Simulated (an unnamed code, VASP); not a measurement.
**Cross-check of LiF between VASP and the unnamed code**

Aim: how closely do two programs agree when they are given the same cell, functional and k mesh? The cell is generated by rule, not measured, and may not be a known phase. The structure shown is the end of the unnamed-code relaxation below.

Program: the unnamed code. Level of theory: plane waves, with VASP 6.6.1 beside it; r2SCAN. Results are calculated unless marked as measured.

The structure was built from a prototype and need not be the compound's stable phase.

## (1) Set-up

Symmetry: I4/mmm, No. 139, tetragonal system. The conventional cell has a = 3.005 Å, b = 3.005 Å, c = 3.841 Å, α = 90.00°, β = 90.00°, γ = 90.00°. F has 6 Li at 1.92 to 2.12 Å nearest. Nearest to Li lie 6 F at 1.92 to 2.12 Å. Farther neighbours and most contacts between anions are not listed.

Structure file:

```cif
data_structure
_symmetry_space_group_name_H-M 'P 1'
_symmetry_Int_Tables_number 1
_cell_length_a 3.0050
_cell_length_b 3.0050
_cell_length_c 3.8414
_cell_angle_alpha 90.000
_cell_angle_beta 90.000
_cell_angle_gamma 90.000
_cell_volume 34.69
loop_
_atom_site_label
_atom_site_type_symbol
_atom_site_fract_x
_atom_site_fract_y
_atom_site_fract_z
_atom_site_occupancy
F1 F 0.00000 0.00000 0.00000 1
F2 F 0.50000 0.50000 0.50000 1
Li3 Li 0.50000 0.50000 0.00000 1
Li4 Li 0.00000 0.00000 0.50000 1
```

## (2) the unnamed code: relaxation, r2SCAN

The unnamed code runs on its default PAW (the set named soft_2) files.

This run makes the geometry at which the two programs are then compared.

File input.yaml:

```yaml
crystal:
  lattice:
    - [3.005, 0.0, 0.0]
    - [0.0, 3.005, 0.0]
    - [0.0, 0.0, 3.9442017715]
  atoms:
    - { symbol: F, position: [0.0, 0.0, 0.0] }
    - { symbol: Li, position: [0.5, 0.5, 0.0] }
    - { symbol: F, position: [0.5, 0.5, 0.5] }
    - { symbol: Li, position: [0.0, 0.0, 0.5] }
kpoints:
  mp_grid: { grid: [8, 8, 6] }
scf:
  occupations: { method: fixed }
  max_iter: 120
hamiltonian:
  xc: r2scan
output: {}
relax:
  f_tol: 0.01
  max_steps: 40
  cell: { fix: [a, b, angles] }
```

Launch:

```bash
> dft run input.yaml --threads 4 --pin off --max-ram 10240MiB --backend cpu --events-out ev --progress --plain --runs-dir out
```

Numbers of over 12 decimals in the logs are rounded to 6 here.

Output:

```text
Engine: dft, x86_64-unknown-linux-gnu
Pseudopotentials: kind: paw
Pseudopotential: F, paw, valence charge 7, recommended cutoff 500 eV (meta_gga), F.paw
Pseudopotential: Li, paw, valence charge 3, recommended cutoff 500 eV (meta_gga), Li.paw
Functional definition: r2SCAN
  parameter k0 = 0.174
  parameter k1 = 0.065
  parameter a1 = 4.9479
  exchange = r2scan_x(k0 = k0, k1 = k1, a1 = a1)
  correlation = r2scan_c
Crystal: 4 atoms, lattice volume = 35.616 Å³
Basis set: ecut = 500 eV, 903 PW (Γ), exchange–correlation on 96×96×120 points (64 copies of the dense FFT grid, shifted against one another)
Bands: 14, of which v1, the nominal top of the filled ones, is band 10 counted from 1 (9 counted from 0)
Symmetry: 32 space group operations
Space group: I4/mmm (ITA 139), of the structure as read, at distance tolerance 3.3e-5 Å
k-points: 60 of 384
Non-local potential: F, projectors of the file, l = 0: 2, l = 1: 2, l = 2: 1
Non-local potential: Li, projectors of the file, l = 0: 3, l = 1: 2, l = 2: 1
PAW form: soft (Blöchl's): semilocal exchange-correlation on the pseudo side does not see the compensation charge
PAW frozen core: F, regenerated for the run's functional (the file was generated under x = pbe(κ = 0.804, μ = 0.219515), c = pbe(β = 0.066725))
PAW one-centre angular grid: F, 302 points (default); XC on 160 Gauss nodes
PAW one-centre angular grid: Li, 302 points (default); XC on 327 of its mesh's 2665 points in the sphere
Initial density: superposition of atomic densities (neutral atoms: chi_scale 0, normalization atom), corrected by the library's trained network
Initial wavefunctions: pseudopotential atomic-orbital guess
Functional: x = r2scan, c = r2scan; τ floored in thin density (d = 2e-4 eV/Å³)
SCF iter   1: F=—  HF=-2036.469316 eV  |F-HF|=—  |Δ(HF+E_count)|=         —  Δρ=7.85e-3  dr2=2.02e-2  dr2_τ=6.00e-2  ethr=1.77e-3  ⟨swp⟩=4.0  Hψ=3834  notcnv=0  defer=102
preconditioner: auto → none  [insulator: Δε(μ)=9.424 eV  Ē_g=20.991 eV  n_scr=6 (ndim 8)  ℏωp=24.9 eV  f_vac=0.000  ε∞_Penn≈2.4]
SCF iter   2: F=—  HF=-2036.552812 eV  |F-HF|=—  |Δ(HF+E_count)|=   8.35e-2  Δρ=4.82e-3  dr2=2.16e-3  dr2_τ=7.22e-4  ethr=1.01e-4  ⟨swp⟩=3.0  Hψ=2070  notcnv=0  defer=113
SCF iter   3: F=—  HF=-2036.552518 eV  |F-HF|=—  |Δ(HF+E_count)|=   2.94e-4  Δρ=1.57e-3  dr2=3.98e-4  dr2_τ=6.69e-5  ethr=1.08e-5  ⟨swp⟩=2.2  Hψ=1331  notcnv=0  defer=118
SCF iter   4: F=—  HF=-2036.552437 eV  |F-HF|=—  |Δ(HF+E_count)|=   8.09e-5  Δρ=4.05e-4  dr2=2.42e-5  dr2_τ=4.35e-6  ethr=1.99e-6  ⟨swp⟩=2.0  Hψ=962  notcnv=0  defer=114
SCF iter   5: F=—  HF=-2036.552434 eV  |F-HF|=—  |Δ(HF+E_count)|=   3.02e-6  Δρ=5.61e-5  dr2=3.43e-7  dr2_τ=1.03e-7  ethr=1.21e-7  ⟨swp⟩=1.0  Hψ=840  notcnv=0
SCF iter   6: F=-2036.552434 eV  HF=-2036.552434 eV  |F-HF|=6.03e-9  |Δ(HF+E_count)|=   3.45e-7  Δρ=5.63e-6  dr2=2.99e-9  dr2_τ=1.19e-9  ethr=5.00e-10  ⟨swp⟩=3.1  Hψ=2287  notcnv=0
SCF 1 converged in 6 iterations: F = -2036.552434 eV  dr2 = 2.99e-9
  greatest PAW one-centre occupation: 0.999 electrons in one spin orbital (limit 2), on the Li atom at site 3 (counted from 0), in its partial waves of l = 0
relax step   1: F+E_penalty+E_count = -2036.55243393 eV  Δ(F+E_penalty+E_count) = +0.000e0 eV  max|allowed force component| = 8.113e-29 eV/Å  Δτ_max = 0.0000 Å  P = -6.318 GPa  Ω = 35.616 Å³  fix = [a, b, alpha, beta, gamma]  reactions: a -7.552, b -7.552 GPa  (6 SCF iters, dr2 threshold 1.00e-7 eV, accepted)
[...]
relax step   2: F+E_penalty+E_count = -2036.55691006 eV  Δ(F+E_penalty+E_count) = -4.476e-3 eV  max|allowed force component| = 6.752e-30 eV/Å  Δτ_max = 0.0000 Å  P = -5.948 GPa  Ω = 35.417 Å³  energy of the carried Pulay correction = +1.368e-4 eV  fix = [a, b, alpha, beta, gamma]  reactions: a -7.357, b -7.357 GPa  (4 SCF iters, dr2 threshold 4.00e-7 eV, accepted)
[...]
relax step   3: F+E_penalty+E_count = -2036.56465783 eV  Δ(F+E_penalty+E_count) = -7.748e-3 eV  max|allowed force component| = 3.769e-30 eV/Å  Δτ_max = 0.0000 Å  P = -4.082 GPa  Ω = 34.557 Å³  energy of the carried Pulay correction = +7.429e-4 eV  fix = [a, b, alpha, beta, gamma]  reactions: a -6.453, b -6.453 GPa  (5 SCF iters, dr2 threshold 4.00e-7 eV, accepted)
[...]
relax step   4: F+E_penalty+E_count = -2036.56483491 eV  Δ(F+E_penalty+E_count) = -1.771e-4 eV  max|allowed force component| = 7.864e-30 eV/Å  Δτ_max = 0.0000 Å  P = -4.396 GPa  Ω = 34.688 Å³  energy of the carried Pulay correction = +6.491e-4 eV  fix = [a, b, alpha, beta, gamma]  reactions: a -6.597, b -6.597 GPa  (4 SCF iters, dr2 threshold 4.00e-7 eV, accepted)
[...]
relax step   5: F+E_penalty+E_count = -2036.56404451 eV  Δ(F+E_penalty+E_count) = +7.904e-4 eV  max|allowed force component| = 2.598e-30 eV/Å  Δτ_max = 0.0000 Å  P = -4.373 GPa  Ω = 34.688 Å³  fix = [a, b, alpha, beta, gamma]  reactions: a -6.583, b -6.583 GPa  stress off target by 4.82e-2 GPa on what of the cell is left free  SCF on the basis re-selected at this cell (its energy is not comparable with the rows above)  (6 SCF iters)
basis re-selected at this cell: Δ(F+E_penalty+E_count) = +7.904e-4 eV, ΔP = +0.023 GPa vs the last step (what re-selecting the basis moved, of the pressure what is left beyond the Pulay correction that the steps carried, after the strain that the cell walked since its last selection, with what the two solves' SCF thresholds leave and, on support functions, any second-order correction that the steps lacked; it is no m [...]
SCF converged after 6 iterations
Free energy (F): -2036.564045 eV
Harris-Foulkes:  -2036.564045 eV  (|F-HF|=4.77e-12)
Internal energy: -2036.564045 eV  (E = F + TS)
E sigma→0 (E₀):  -2036.564045 eV
Fermi energy:    -0.030553 eV
--- Per-component energies (eV) ---
  E_band       = -265.134313
  E_kinetic    = 463.201913
  E_local      = -1325.643688  (includes V_loc(G=0)·N_el)
  E_nonlocal   = 79.133255
  E_hartree    = 467.883909
  E_xc         = -181.764424
  E_vxc        = -266.149731  (∫ρ·V_xc dr)
  E_paw        = -449.915806  (= ΣΔE_a)
  E_vpaw       = -170.968544  (= ΣTr[D̂ρ^β])
  E_aug_tail   = 0.001919  (compensation charges beyond the density's cutoff)
  E_vtau       = 19.522662  (kinetic-family band-sum trace: ∫τ·v_τ [+ j·A + Jᵃ·Aᵃ] dr)
  E_ewald      = -1089.398339
  E_core_change = -0.062783  (= ΣΔE_core)
  E_smearing   = -0.000000  (= −TS)
  E_closure    = -0.000000  (closes the sum)
  Σ components = -2036.564045   (vs F -2036.564045, Δ=0.00e0)
--- Forces (eV/Å), atoms counted from 1 ---
  atom   1  F      0.00000000    -0.00000000     0.00000000
  atom   2  Li    -0.00000000    -0.00000000     0.00000000
  atom   3  F     -0.00000000     0.00000000     0.00000000
  atom   4  Li    -0.00000000     0.00000000     0.00000000
  max |Σ_I F_I| component: 4.34e-30 eV/Å
--- Stress (GPa, compression-positive) ---
       -6.583300      -0.000000      -0.000000
       -0.000000      -6.583300       0.000000
       -0.000000       0.000000       0.048229
  P = ⅓ Tr σ = -4.3728 GPa (-43.728 kbar)
--- Relaxed structure (4 steps of the walk, 4 accepted, 1 SCFs on fresh bases) ---
  F+E_penalty+E_count = -2036.56404451 eV   max|allowed force component| = 2.598e-30 eV/Å   (the final SCF, on the basis selected at the relaxed cell)
  cell:  # Å, volume = 34.6881 Å³
    - [3.005, 0, 0]
    - [0, 3.005, 0]
    - [0, 0, 3.841420]
  atoms:
    - { symbol: F, position: [0, 0, 0] }
    - { symbol: Li, position: [0.5, 0.5, 0] }
    - { symbol: F, position: [0.5, 0.5, 0.500000] }
    - { symbol: Li, position: [0, 0, 0.500000] }
```

Run time: 3 s. Hardware: 4 threads of Intel Xeon Platinum 8488C (Sapphire Rapids), shared host; peak memory 0.48 GiB.

## (3) VASP: single point, r2SCAN

The same cell, functional and mesh now go to VASP, with its own data sets.

Lines of VASP's logs that name or quote its potential files are left out.

File INCAR:

```
SYSTEM = LiF
PREC = Accurate
ENCUT = 830
EDIFF = 1E-06
NELM = 120
ISMEAR = 0
SIGMA = 0.01
LREAL = .FALSE.
ALGO = Normal
METAGGA = R2SCAN
LASPH = .TRUE.
NBANDS = 16
LORBIT = 11
LWAVE = .FALSE.
LCHARG = .FALSE.
ISIF = 2
GGA_COMPAT = .FALSE.
EFERMI = MIDGAP
LMIXTAU = .TRUE.
KPAR = 2
```

File POSCAR:

```
LiF
1.0
    3.0050000000      0.0000000000      0.0000000000
    0.0000000000      3.0050000000      0.0000000000
    0.0000000000      0.0000000000      3.8414201078
F Li
2 2
Direct
    0.0000000000      0.0000000000      0.0000000000
    0.5000000000      0.5000000000      0.5000000000
    0.5000000000      0.5000000000      0.0000000000
    0.0000000000      0.0000000000      0.5000000000
```

File KPOINTS:

```
Automatic mesh
0
Gamma
8 8 6
0 0 0
```

PAW data sets: F and Li_sv (PBE family, release 64).

Launch:

```bash
> mpirun -np 2 vasp_std
```

Output:

```text
[banner, memory and clock lines left out]
running    2 mpi-ranks, on    1 nodes
 distrk:  each k-point on    1 cores,    2 groups
 distr:  one band on    1 cores,    1 groups

 POSCAR found type information on POSCAR F Li
 POSCAR found :  2 types and       4 ions
|                                                                             |
|               ----> ADVICE to this user running VASP <----                  |
|                                                                             |
|     You enforced a specific xc type in the INCAR file but a different       |
|     [... a line on the potential file left out ...]
|     I HOPE YOU KNOW WHAT YOU ARE DOING!                                     |
|                                                                             |

 LDA part: xc-table for (None), standard interpolation
 POSCAR, INCAR and KPOINTS ok, starting setup
 FFT: planning ... GRIDC
 FFT: planning ... GRID_SOFT
 FFT: planning ... GRID
 WAVECAR not read
 entering main loop
       N       E                     dE             d eps       ncg     rms          rms(c)
DAV:   1     0.133650962336E+03    0.13365E+03   -0.14187E+04  1920   0.191E+03
DAV:   2    -0.202005916169E+02   -0.15385E+03   -0.14969E+03  2328   0.397E+02
DAV:   3    -0.297913461583E+02   -0.95908E+01   -0.95474E+01  3544   0.725E+01
DAV:   4    -0.299159173450E+02   -0.12457E+00   -0.12447E+00  2200   0.904E+00
DAV:   5    -0.299170094449E+02   -0.10921E-02   -0.10921E-02  2624   0.770E-01    0.559E+00
DAV:   6    -0.249183494907E+02    0.49987E+01   -0.11638E+00  2528   0.889E+00    0.203E+00
DAV:   7    -0.234334898253E+02    0.14849E+01   -0.78063E-01  2336   0.105E+01    0.146E+00
DAV:   8    -0.254767719140E+02   -0.20433E+01   -0.36259E-01  2272   0.744E+00    0.106E+00
DAV:   9    -0.232173498357E+02    0.22594E+01   -0.72727E-01  1960   0.804E+00    0.198E+00
DAV:  10    -0.237019780365E+02   -0.48463E+00   -0.67571E-01  1920   0.750E+00    0.115E-01
DAV:  11    -0.237031480688E+02   -0.11700E-02   -0.74918E-03  2632   0.936E-01    0.109E-01
DAV:  12    -0.237034146549E+02   -0.26659E-03   -0.20943E-03  1976   0.568E-01    0.168E-01
DAV:  13    -0.237087011104E+02   -0.52865E-02   -0.13464E-02  1952   0.119E+00    0.417E-01
DAV:  14    -0.237058852880E+02    0.28158E-02   -0.33568E-03  1920   0.748E-01    0.446E-01
DAV:  15    -0.237077470487E+02   -0.18618E-02   -0.22351E-03  1936   0.671E-01    0.448E-01
DAV:  16    -0.237070898326E+02    0.65722E-03   -0.20044E-03  1952   0.475E-01    0.272E-01
DAV:  17    -0.237068519577E+02    0.23787E-03   -0.20305E-04  2672   0.144E-01    0.201E-01
DAV:  18    -0.237066576208E+02    0.19434E-03   -0.12095E-04  2224   0.106E-01    0.135E-01
DAV:  19    -0.237065339446E+02    0.12368E-03   -0.11457E-04  2144   0.108E-01    0.643E-02
DAV:  20    -0.237064805417E+02    0.53403E-04   -0.24472E-05  2896   0.555E-02    0.314E-02
DAV:  21    -0.237064536453E+02    0.26896E-04   -0.15570E-05  2088   0.486E-02    0.881E-03
DAV:  22    -0.237064519019E+02    0.17434E-05   -0.26126E-06  2048   0.203E-02    0.522E-03
DAV:  23    -0.237064469837E+02    0.49182E-05   -0.85906E-07  1912   0.125E-02    0.515E-04
DAV:  24    -0.237064465827E+02    0.40099E-06   -0.16980E-07  1424   0.492E-03
   1 F= -.23706447E+02 E0= -.23706447E+02  d E =0.000000E+00
```

From OUTCAR (step 3):

```text
ion  position               nearest neighbor table
   1  0.000  0.000  0.000-   4 1.92   4 1.92   3 2.12   3 2.12   3 2.12   3 2.12
   2  0.500  0.500  0.500-   3 1.92   3 1.92   4 2.12   4 2.12   4 2.12   4 2.12
   3  0.500  0.500  0.000-   2 1.92   2 1.92   1 2.12   1 2.12   1 2.12   1 2.12
   4  0.000  0.000  0.500-   1 1.92   1 1.92   2 2.12   2 2.12   2 2.12   2 2.12

  LATTYP: Found a simple tetragonal cell.
 ALAT       =     3.0050000000
 C/A-ratio  =     1.2783427979

 Subroutine GETGRP returns: Found 16 space group operations
 (whereof 16 operations were pure point group operations)

The static configuration has the point symmetry D_4h.

 Found     60 irreducible k-points:

   k-points           NKPTS =     60   k-points in BZ     NKDIM =     60   number of bands    NBANDS=     16

   dimension x,y,z NGX =    28 NGY =   28 NGZ =   36
   dimension x,y,z NGXF=    56 NGYF=   56 NGZF=   72

   ENCUT  =  830.0 eV  61.00 Ry    7.81 a.u.   7.06  7.06  9.02*2*pi/ulx,y,z

   NELECT =      20.0000    total number of electrons

 k-points in reciprocal lattice and weights: Automatic mesh
   0.00000000  0.00000000  0.00000000       0.003
   0.12500000  0.00000000  0.00000000       0.010
   0.25000000  0.00000000  0.00000000       0.010
   0.37500000  0.00000000  0.00000000       0.010
   0.50000000  0.00000000  0.00000000       0.005
   0.12500000  0.12500000  0.00000000       0.010
   0.25000000  0.12500000  0.00000000       0.021
   0.37500000  0.12500000  0.00000000       0.021
   0.50000000  0.12500000  0.00000000       0.010
[...]
0.50000000  0.37500000  0.50000000       0.010
   0.50000000  0.50000000  0.50000000       0.003

 average (electrostatic) potential at core
       1 -81.5750       2 -81.5750       3 -65.9024       4 -65.9024

 E-fermi :   2.8629

 k-point     1 :       0.0000    0.0000    0.0000
  band No.  band energies     occupation
    ...
      6      -3.1139      2.00000
      7      -3.1139      2.00000
      8      -2.2180      2.00000
      9      -1.9319      2.00000
     10      -1.9319      2.00000
     11       7.6577      0.00000
     12      14.2714      0.00000
     13      14.8093      0.00000
     14      16.6074      0.00000
     15      18.2632      0.00000
    ...

 k-point     2 :       0.1250    0.0000    0.0000
  band No.  band energies     occupation
    ...
      6      -3.2376      2.00000
      7      -3.0464      2.00000
      8      -2.2942      2.00000
      9      -2.1650      2.00000
     10      -1.9493      2.00000
     11       7.9471      0.00000
     12      13.8048      0.00000
     13      14.8237      0.00000
     14      16.7093      0.00000
     15      18.1361      0.00000
    ...

 k-point     3 :       0.2500    0.0000    0.0000
  band No.  band energies     occupation
    ...
      6      -3.5007      2.00000
      7      -2.8614      2.00000
      8      -2.7080      2.00000
      9      -2.5229      2.00000
     10      -2.0122      2.00000
     11       8.6653      0.00000
     12      12.7161      0.00000
     13      14.9038      0.00000
     14      17.4257      0.00000
     15      17.8594      0.00000
    ...

  Total       -1.6050694     -1.6050694     -0.0653641      0.0000000      0.0000000      0.0000000
  in kB      -74.1350585    -74.1350585     -3.0190404      0.0000000      0.0000000      0.0000000
  external PRESSURE =     -50.4297191 kB  Pullay stress =       0.0000000 kB

  energy-cutoff  :      830.00
  volume of cell :       34.69
      direct lattice vectors                 reciprocal lattice vectors
     3.005000000  0.000000000  0.000000000     0.332778702  0.000000000  0.000000000
     0.000000000  3.005000000  0.000000000     0.000000000  0.332778702  0.000000000
     0.000000000  0.000000000  3.841420108     0.000000000  0.000000000  0.260320395

 POSITION                                       TOTAL-FORCE (eV/Angst)
 -----------------------------------------------------------------------------------
      0.00000      0.00000      0.00000        -0.000000     -0.000000     -0.000000
      1.50250      1.50250      1.92071         0.000000      0.000000      0.000000
      1.50250      1.50250      0.00000        -0.000000     -0.000000     -0.000000
      0.00000      0.00000      1.92071        -0.000000     -0.000000     -0.000000
 -----------------------------------------------------------------------------------
    total drift:                                0.000000      0.000000      0.000000

  FREE ENERGIE OF THE ION-ELECTRON SYSTEM (eV)
  ---------------------------------------------------
  free  energy   TOTEN  =       -23.7064465827 eV

  energy  without entropy=      -23.7064465827  energy(sigma->0) =      -23.70644658

 total charge
# of ion       s       p       d       tot
------------------------------------------
    1        1.727   4.429   0.000   6.156
    2        1.727   4.429   0.000   6.156
    3        2.011   0.013   0.000   2.024
    4        2.011   0.013   0.000   2.024
--------------------------------------------------
tot          7.476   8.885   0.000  16.361

[... 3 further parts left out ...]
```

The run ends at a pressure of -5.04 GPa.

## (4) Comparison

Known differences besides the potentials themselves: VASP keeps PBE cores, the unnamed code makes them for the functional; fixed occupations in the unnamed code, narrow Gaussian smearing in VASP; the cutoff is 500 eV in the unnamed code and 830 eV in VASP; the unnamed code's pressure holds a Pulay correction, VASP's none. Total energies have different zeros and are not compared.

Compared:

```csv
quantity,unnamed code,VASP,difference
pressure (GPa),-4.37,-5.04,+0.67
gap on the k mesh (eV),9.412,9.590,-0.178
```

A gap on the mesh is an upper bound, since the band edges may lie between its points.

## (5) Results

| Quantity | Value |
| --- | --- |
| difference in gap on the k mesh (single point, r2SCAN) | -0.18 eV |
| difference in pressure (single point, r2SCAN) | 0.67 GPa |

What this shows: The difference in gap on the k mesh is -0.18 eV (single point, r2SCAN), beyond the 0.08 eV picked in this series as the mark of a large difference. What causes the difference of the single point, r2SCAN pair stays open here. Such differences can come from data sets, numerical settings and the points named under the comparisons, not from the functional's error against experiment.

[Lines on the potential files, build, host, timing and source positions are cut from VASP's logs without a mark.]

[Logs are printed without paths, hosts, clocks, repeated set-up lines and the standing remarks that a program may print on its own settings, such as how far it seeks lower states.]

[Hosts, paths, dates, database ids (printed as entryN), source tags and the programs' standing remarks are cut or masked in the printed files.]

[VASP runs that did not converge can be left out without a line of their own.]
